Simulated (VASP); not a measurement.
# ScAu3 (Fm-3m) in VASP: notebook

The runs below take ScAu3 through single point, with PBEsol.

Everything below comes from runs of VASP 6.6.1. Logs are shortened: lines on timing, memory, paths and dates and some standing lists are left out, and cuts for length are marked.

## (1) The cell of the first run

The structure is cubic, space group Fm-3m (No. 225). The conventional cell has a = 6.525 Å, b = 6.525 Å, c = 6.525 Å, α = 90.00°, β = 90.00°, γ = 90.00°. Sc (site symmetry m-3m) has 14 Au at 2.83 to 3.26 Å within 3.7 Å. Au (site symmetry m-3m) has 8 Au at 2.83 Å and 6 Sc at 3.26 Å within 3.7 Å. Au (site symmetry -43m) has 4 Sc at 2.83 Å and 10 Au at 2.83 to 3.26 Å within 3.7 Å.

## (2) Single point, PBEsol

The input, INCAR:

```
SYSTEM = ScAu3
  ALGO = Normal
  EDIFF = 1E-6
  ENCUT = 500
  GGA = PS
  GGA_COMPAT = .False.
  ISIF = 2
  ISMEAR = -1
  LASPH = .True.
  LCHARG = .True.
  LELF = .True.
  LREAL = .False.
  LVHAR = .True.
  LWAVE = .False.
  NBANDS = 30
  NELM = 120
  PREC = Accurate
  SIGMA = 0.1
```

The input, KPOINTS:

```
k-points
0
Gamma
  6 6 6
  0 0 0
```

The input, POSCAR:

```
ScAu3
1.0
    0.0000000000      3.2624600410      3.2624600410
    3.2624600410      0.0000000000      3.2624600410
    3.2624600410      3.2624600410      0.0000000000
Sc Au
1 3
Direct
    0.0000000000      0.0000000000      0.0000000000
    0.5000000000      0.5000000000      0.5000000000
    0.2500000000      0.2500000000      0.2500000000
    0.7500000000      0.7500000000      0.7500000000
```

Potentials or basis: VASP PAW PBE potentials, release 64 (Sc_sv, Au).

Launch:

```console
$ cat potpaw_PBE.64/Sc_sv/POTCAR potpaw_PBE.64/Au/POTCAR > POTCAR
$ mpirun -np 1 vasp_std > vasp.out
```

OUTCAR:

```text
SYSTEM = ScAu3
   EDIFF = 1E-6
   ENCUT = 500
   GGA = PS
   ISIF = 2
   ISMEAR = -1
   LASPH = .True.
   LREAL = .False.
   NELM = 120
   PREC = Accurate

 ion  position               nearest neighbor table
   1  0.000  0.000  0.000-   4 2.83   4 2.83   4 2.83   3 2.83   4 2.83   3 2.83   3 2.83   3 2.83
                             2 3.26   2 3.26   2 3.26   2 3.26   2 3.26   2 3.26
   2  0.500  0.500  0.500-   3 2.83   3 2.83   3 2.83   3 2.83   4 2.83   4 2.83   4 2.83   4 2.83
                             1 3.26   1 3.26   1 3.26   1 3.26   1 3.26   1 3.26
   3  0.250  0.250  0.250-   1 2.83   1 2.83   1 2.83   1 2.83   2 2.83   2 2.83   2 2.83   2 2.83
                             4 3.26   4 3.26   4 3.26   4 3.26   4 3.26   4 3.26
   4  0.750  0.750  0.750-   2 2.83   2 2.83   2 2.83   1 2.83   2 2.83   1 2.83   1 2.83   1 2.83
                             3 3.26   3 3.26   3 3.26   3 3.26   3 3.26   3 3.26

  LATTYP: Found a face centered cubic cell.
 ALAT       =     6.5249200820

  Lattice vectors:

 A1 = (   0.0000000000,   3.2624600410,   3.2624600410)
 A2 = (   3.2624600410,   0.0000000000,   3.2624600410)
 A3 = (   3.2624600410,   3.2624600410,   0.0000000000)

Analysis of symmetry for initial positions (statically):
=====================================================================
 Subroutine PRICEL returns:
 Original cell was already a primitive cell.

 Routine SETGRP: Setting up the symmetry group for a
 face centered cubic supercell.

 Subroutine GETGRP returns: Found 48 space group operations
 (whereof 48 operations were pure point group operations)
 out of a pool of 48 trial point group operations.

The static configuration has the point symmetry O_h .

Analysis of symmetry for dynamics (positions and initial velocities):
=====================================================================
 Subroutine PRICEL returns:
 Original cell was already a primitive cell.

 Routine SETGRP: Setting up the symmetry group for a
 face centered cubic supercell.

 Subroutine GETGRP returns: Found 48 space group operations
 (whereof 48 operations were pure point group operations)
 out of a pool of 48 trial point group operations.

The dynamic configuration has the point symmetry O_h .

 Subroutine INISYM returns: Found 48 space group operations
 (whereof 48 operations are pure point group operations),
 and found     1 'primitive' translations

----------------------------------------------------------------------------------------

                                     Primitive cell

  volume of cell :      69.4489

  direct lattice vectors                    reciprocal lattice vectors
     0.000000000  3.262460041  3.262460041    -0.153258582  0.153258582  0.153258582
     3.262460041  0.000000000  3.262460041     0.153258582 -0.153258582  0.153258582
     3.262460041  3.262460041  0.000000000     0.153258582  0.153258582 -0.153258582

  length of vectors
     4.613815237  4.613815237  4.613815237     0.265451651  0.265451651  0.265451651

  position of ions in fractional coordinates (direct lattice)
     0.000000000  0.000000000  0.000000000
     0.500000000  0.500000000  0.500000000
     0.250000000  0.250000000  0.250000000
     0.750000000  0.750000000  0.750000000

  ion indices of the primitive-cell ions
   primitive index   ion index
                 1           1
                 2           2
                 3           3
                 4           4

----------------------------------------------------------------------------------------

 KPOINTS: k-points

Automatic generation of k-mesh.
 Grid dimensions read from file:
 generate k-points for:    6    6    6

 Generating k-lattice:

  Cartesian coordinates                     Fractional coordinates (reciprocal lattice)
    -0.025543097  0.025543097  0.025543097     0.166666667  0.000000000  0.000000000
     0.025543097 -0.025543097  0.025543097     0.000000000  0.166666667  0.000000000
     0.025543097  0.025543097 -0.025543097     0.000000000  0.000000000  0.166666667

  Length of vectors
     0.044241942  0.044241942  0.044241942

  Shift w.r.t. Gamma in fractional coordinates (k-lattice)
     0.000000000  0.000000000  0.000000000

 Subroutine IBZKPT returns following result:
 ===========================================

 Found     16 irreducible k-points:

 Following reciprocal coordinates:
            Coordinates               Weight
  0.000000  0.000000  0.000000      1.000000
  0.166667  0.000000  0.000000      8.000000
  0.333333  0.000000  0.000000      8.000000
  0.500000  0.000000  0.000000      4.000000
  0.166667  0.166667  0.000000      6.000000
  0.333333  0.166667  0.000000     24.000000
[... 8 lines left out ...]
 -0.333333  0.333333  0.166667     24.000000
 -0.333333  0.500000  0.166667     12.000000
   k-points           NKPTS =     16   k-points in BZ     NKDIM =     16   number of bands    NBANDS=     30
   number of dos      NEDOS =    301   number of ions     NIONS =      4
   total plane-waves  NPLWV =  46656
   dimension x,y,z NGX =    36 NGY =   36 NGZ =   36
   dimension x,y,z NGXF=    72 NGYF=   72 NGZF=   72
   ions per type =               1   3
   NGX,Y,Z   is equivalent  to a cutoff of  12.97, 12.97, 12.97 a.u.
   NGXF,Y,Z  is equivalent  to a cutoff of  25.94, 25.94, 25.94 a.u.
 SYSTEM =  ScAu3
   PREC   = accura    normal or accurate (medium, high low for compatibility)
   ISTART =      0    job   : 0-new  1-cont  2-samecut
   ICHARG =      2    charge: 1-file 2-atom 10-const
   ISPIN  =      1    spin polarized calculation?
   LNONCOLLINEAR =      F non collinear calculations
   LSORBIT =      F    spin-orbit coupling
   LASPH  =      T    aspherical Exc in radial PAW
   ENCUT  =  500.0 eV  36.75 Ry    6.06 a.u.   8.41  8.41  8.41*2*pi/ulx,y,z
   NELM   =    120;   NELMIN=  2; NELMDL= -5     # of ELM steps
   EDIFF  = 0.1E-05   stopping-criterion for ELM
   LREAL  =      F    real-space projection
   EDIFFG = 0.1E-04   stopping-criterion for IOM
   NSW    =      0    number of steps for IOM
   IBRION =     -1    ionic relax: 0-MD 1-quasi-New 2-CG
   NFREE  =      0    steps in history (QN), initial steepest desc. (CG)
   ISIF   =      2    stress and relaxation
   ISYM   =      2    0-nonsym 1-usesym 2-fastsym
   POTIM  = 0.5000    time-step for ionic-motion
   TEBEG  =    0.0;   TEEND  =   0.0 temperature during run
   PSTRESS=    0.0 pullay stress
   NELECT =      44.0000    total number of electrons
   NUPDOWN=      -1.0000    fix difference up-down
   EMIN   =  10.00;   EMAX   =-10.00  energy-range for DOS
   EFERMI =   0.00;   METHOD = LEGACY
   ISMEAR =    -1;   SIGMA  =   0.10  broadening in eV -4-tet -1-fermi 0-gaus
   EFERMI_NEDOS =   21; number of points for ismear=-14 and -15
   IALGO  =     38    algorithm
   IMIX   =      4    mixing-type and parameters
     AMIX     =   0.40;   BMIX     =  1.00
     AMIX_MAG =   1.60;   BMIX_MAG =  1.00
  volume/ion in A,a.u.               =      17.36       117.17
  Fermi-wavevector in a.u.,A,eV,Ry     =   1.406060  2.657068 26.898783  1.977005
  Thomas-Fermi vector in A             =   2.528458
   LORBIT       =      0    0 simple, 1 ext, 2 COOP (PROOUT), +10 PAW based schemes
   GGA     = PS    functional components
   LHFCALC =     F    Hartree Fock is set to
   AEXX    =    0.0000 exact exchange contribution
   IVDW    =     0    specifies the selected vdW correction
   LEPSILON=     F    determine dielectric tensor
   LRPA    =     F    only Hartree local field effects (RPA)
 non-spin polarized calculation
  energy-cutoff  :      500.00
  volume of cell :       69.45
 maximum number of plane-waves:      1807
 NGX is ok and might be reduce to    36
   NGX = 17   NGY = 17   NGZ = 17

 number of electron      43.9999999 magnetization

 Free energy of the ion-electron system (eV)
  ---------------------------------------------------
  ext. energy  EPLUGINS =         0.00000000
  ---------------------------------------------------
  free energy    TOTEN  =       -20.82686253 eV

  energy without entropy =      -20.76825827  energy(sigma->0) =      -20.79756040

 E-fermi :   8.5793     XC(G=0): -12.4660

 val. band max:        8.5582884843   @ k =   0.3333   0.3333   0.0000
 cond. band min:       8.8293309267   @ k =   0.3333   0.1667   0.0000
 fundamental gap:      0.2710424425
 Fermi energy:         8.5792843464

 k-point     1 :       0.0000    0.0000    0.0000
  band No.  band energies     occupation
      1     -41.0512      2.00000
      2     -19.7853      2.00000
      3     -19.7853      2.00000
      4     -19.7853      2.00000
      5      -0.7474      2.00000
      6       1.9786      2.00000
[... 22 lines left out ...]
     29      14.6717      0.00000
     30      14.6717      0.00000

 k-point     2 :       0.1667    0.0000    0.0000
  band No.  band energies     occupation
      1     -41.0509      2.00000
      2     -19.7880      2.00000
      3     -19.7854      2.00000
      4     -19.7854      2.00000
      5      -0.3824      2.00000
      6       2.1537      2.00000
[... 22 lines left out ...]
     29      14.8734      0.00000
     30      14.8734      0.00000

 k-point     3 :       0.3333    0.0000    0.0000
  band No.  band energies     occupation
      1     -41.0505      2.00000
      2     -19.7932      2.00000
      3     -19.7856      2.00000
      4     -19.7856      2.00000
      5       0.5844      2.00000
      6       2.5237      2.00000
[... 22 lines left out ...]
     29      14.8644      0.00000
     30      14.8645      0.00000

 k-point     4 :       0.5000    0.0000    0.0000
  band No.  band energies     occupation
      1     -41.0503      2.00000
      2     -19.7958      2.00000
      3     -19.7857      2.00000
      4     -19.7857      2.00000
      5       1.4710      2.00000
      6       2.6431      2.00000
[... 352 lines left out ...]
     29      14.6398      0.00000
     30      15.0242      0.00000

 k-point    15 :      -0.3333    0.3333    0.1667
  band No.  band energies     occupation
      1     -41.0501      2.00000
      2     -19.7925      2.00000
      3     -19.7899      2.00000
      4     -19.7858      2.00000
      5       1.7015      2.00000
      6       1.9946      2.00000
[... 22 lines left out ...]
     29      14.7397      0.00000
     30      15.9699      0.00000

 k-point    16 :      -0.3333    0.5000    0.1667
  band No.  band energies     occupation
      1     -41.0500      2.00000
      2     -19.7943      2.00000
      3     -19.7883      2.00000
      4     -19.7859      2.00000
      5       1.7871      2.00000
      6       1.8425      2.00000
[... 22 lines left out ...]
     29      14.9911      0.00000
     30      15.4074      0.00000

------------------------ aborting loop because EDIFF is reached ----------------------------------------

  FORCE on cell =-STRESS in cart. coord.  units (eV):
  Direction    XX          YY          ZZ          XY          YZ          ZX
  --------------------------------------------------------------------------------------
  -------------------------------------------------------------------------------------
  Total        1.0312235      1.0312235      1.0312235     -0.0000000      0.0000000     -0.0000000
  in kB       23.7901830     23.7901830     23.7901830     -0.0000000      0.0000000     -0.0000000
  external PRESSURE =      23.7901830 kB  Pullay stress =       0.0000000 kB

 VOLUME and BASIS-vectors are now :
 -----------------------------------------------------------------------------
  energy-cutoff  :      500.00
  volume of cell :       69.45
      direct lattice vectors                 reciprocal lattice vectors
     0.000000000  3.262460041  3.262460041    -0.153258582  0.153258582  0.153258582
     3.262460041  0.000000000  3.262460041     0.153258582 -0.153258582  0.153258582
     3.262460041  3.262460041  0.000000000     0.153258582  0.153258582 -0.153258582

 POSITION                                       TOTAL-FORCE (eV/Angst)
 -----------------------------------------------------------------------------------
      0.00000      0.00000      0.00000        -0.000000      0.000000      0.000000
      3.26246      3.26246      3.26246        -0.000000      0.000000      0.000000
      1.63123      1.63123      1.63123         0.000000      0.000000      0.000000
      4.89369      4.89369      4.89369        -0.000000     -0.000000     -0.000000
 -----------------------------------------------------------------------------------
    total drift:                                0.000000      0.000000      0.000000

  FREE ENERGIE OF THE ION-ELECTRON SYSTEM (eV)
  ---------------------------------------------------
  free  energy   TOTEN  =       -20.8268625263 eV

  energy  without entropy=      -20.7682582677  energy(sigma->0) =      -20.79756040
```

It took 74 s on 1 thread of Intel Xeon 8259CL, shared host; peak memory 0.21 GiB.

What came out:

- Free energy: -20.8269 eV
- Pressure: 2.4 GPa
- Band gap on the k mesh: zero (bands 22 and 23 overlap by 2.44 eV)

Caveat: the PAW data sets were made with another functional, which shifts forces and pressure a little; spin-orbit coupling is left out, which moves the levels of the heavy elements.

## (3) Single point, PBEsol

This run uses another cell than the first one, of 17.63 Å³/atom.

The input, INCAR:

```
SYSTEM = ScAu3
PREC     = Accurate       ! precision mode
ENCUT    = 500            ! plane-wave cutoff, eV
EDIFF    = 1E-6           ! SCF threshold, eV
ISMEAR   = -1             ! smearing method
SIGMA    = 0.1            ! smearing width, eV
LREAL    = .False.        ! projectors in reciprocal space
LASPH    = .True.         ! aspherical terms in the spheres
NELM     = 120            ! most SCF steps
ALGO     = Normal         ! electronic algorithm
ISIF     = 2              ! what is computed and relaxed
LWAVE    = .False.        ! write WAVECAR
LCHARG   = .False.        ! write CHGCAR
GGA      = PS             ! functional
NBANDS   = 30             ! bands
GGA_COMPAT= .False.
```

The input, KPOINTS:

```
Automatic mesh
0
Gamma
  6 6 6
  0 0 0
```

The input, POSCAR:

```
ScAu3
1.0
    0.0000000000      3.2789373914      3.2789373914
    3.2789373914      0.0000000000      3.2789373914
    3.2789373914      3.2789373914      0.0000000000
Sc Au
1 3
Direct
    0.0000000000      0.0000000000      0.0000000000
    0.5000000000      0.5000000000      0.5000000000
    0.2500000000      0.2500000000      0.2500000000
    0.7500000000      0.7500000000      0.7500000000
```

Potentials or basis: VASP PAW PBE potentials, release 64 (Sc_sv, Au).

Launch:

```console
$ cat potpaw_PBE.64/Sc_sv/POTCAR potpaw_PBE.64/Au/POTCAR > POTCAR
$ mpirun -np 1 vasp_std > vasp.out
```

Run time: 63 s. Hardware: 1 thread of Intel Xeon 8259CL, shared host; peak memory 0.21 GiB.

The run converged. Its results:

- Free energy: -20.8359 eV
- Pressure: 0.1 GPa
- Band gap on the k mesh: zero (bands 22 and 23 overlap by 2.39 eV)

Levels at points of the mesh, in eV from the Fermi level:
| k point | band 20 | band 21 | band 22 | band 23 | band 24 | band 25 |
| --- | --- | --- | --- | --- | --- | --- |
| (0.00, 0.00, 0.00) | -3.06 | 1.13 | 1.13 | 1.13 | 2.25 | 2.47 |
| (0.50, 0.00, 0.00) | -2.83 | -2.15 | 0.61 | 0.61 | 2.01 | 2.07 |
| (0.50, 0.50, 0.00) | -2.38 | -2.28 | -0.42 | -0.42 | -0.21 | 2.06 |

Caveat: the PAW data sets were made with another functional, which shifts forces and pressure a little; spin-orbit coupling is left out, which moves the levels of the heavy elements.

## (4) Single point, PBEsol

This run uses another cell than the first one, of 17.89 Å³/atom.

The input, INCAR:

```
ALGO = Normal
EDIFF = 1E-6
ENCUT = 500
GGA = PS
GGA_COMPAT = F
ISIF = 2
ISMEAR = -1
LASPH = T
LCHARG = T
LELF = T
LREAL = F
LVHAR = T
LWAVE = F
NBANDS = 30
NELM = 120
PREC = Accurate
SIGMA = 0.1
```

The input, KPOINTS:

```
k-points
0
Gamma
  6 6 6
```

The input, POSCAR:

```
ScAu3
1.0
    0.0000000000      3.2952507813      3.2952507813
    3.2952507813      0.0000000000      3.2952507813
    3.2952507813      3.2952507813      0.0000000000
Sc Au
1 3
Direct
    0.0000000000      0.0000000000      0.0000000000
    0.5000000000      0.5000000000      0.5000000000
    0.2500000000      0.2500000000      0.2500000000
    0.7500000000      0.7500000000      0.7500000000
```

Launch:

```console
$ cat potpaw_PBE.64/Sc_sv/POTCAR potpaw_PBE.64/Au/POTCAR > POTCAR
$ mpirun -np 1 vasp_std > vasp.out
```

Wall time 64 s (1 thread of Intel Xeon 8259CL, shared host); peak memory 0.21 GiB.

Results (log left out):

```
Free energy            : -20.8305 eV
Pressure               : -1.9 GPa
Band gap on the k mesh : zero (bands 22 and 23 overlap by 2.33 eV)
```

Levels at points of the mesh, in eV from the Fermi level:
| k point | band 18 | band 19 | band 20 | band 21 | band 22 | band 23 | band 24 | band 25 | band 26 | band 27 |
| --- | --- | --- | --- | --- | --- | --- | --- | --- | --- | --- |
| (0.00, 0.00, 0.00) | -3.11 | -3.04 | -3.04 | 1.10 | 1.10 | 1.10 | 2.19 | 2.42 | 2.42 | 4.78 |
| (0.50, 0.00, 0.00) | -3.24 | -2.82 | -2.82 | -2.14 | 0.60 | 0.60 | 1.98 | 2.03 | 2.03 | 3.24 |
| (0.50, 0.50, 0.00) | -2.94 | -2.94 | -2.36 | -2.28 | -0.40 | -0.40 | -0.23 | 2.03 | 2.22 | 2.22 |

Caveat: the PAW data sets were made with another functional, which shifts forces and pressure a little; spin-orbit coupling is left out, which moves the levels of the heavy elements.

## (5) The runs side by side

| cell | gap on the mesh (eV) | pressure (GPa) |
| --- | --- | --- |
| a = 4.614 Å, angles 60.0°, 4 atoms | none | 2.4 |
| a = 4.637 Å, angles 60.0°, 4 atoms | none | 0.1 |
| a = 4.660 Å, angles 60.0°, 4 atoms | none | -1.9 |

Alike in all rows: task single point; level PBEsol; potentials or basis VASP PAW PBE potentials, release 64 (Sc_sv, Au); no spin polarisation; k mesh 6 × 6 × 6; cutoff (eV) 500; smearing fermi-dirac 0.1 eV.

Caveats: the PAW data sets were made with another functional, which shifts forces and pressure a little; spin-orbit coupling is left out, which moves the levels of the heavy elements.

Absolute energies hang on the potentials; compare differences alone.

The gap in the log of VASP goes by the Fermi energy; the results here count the filled bands.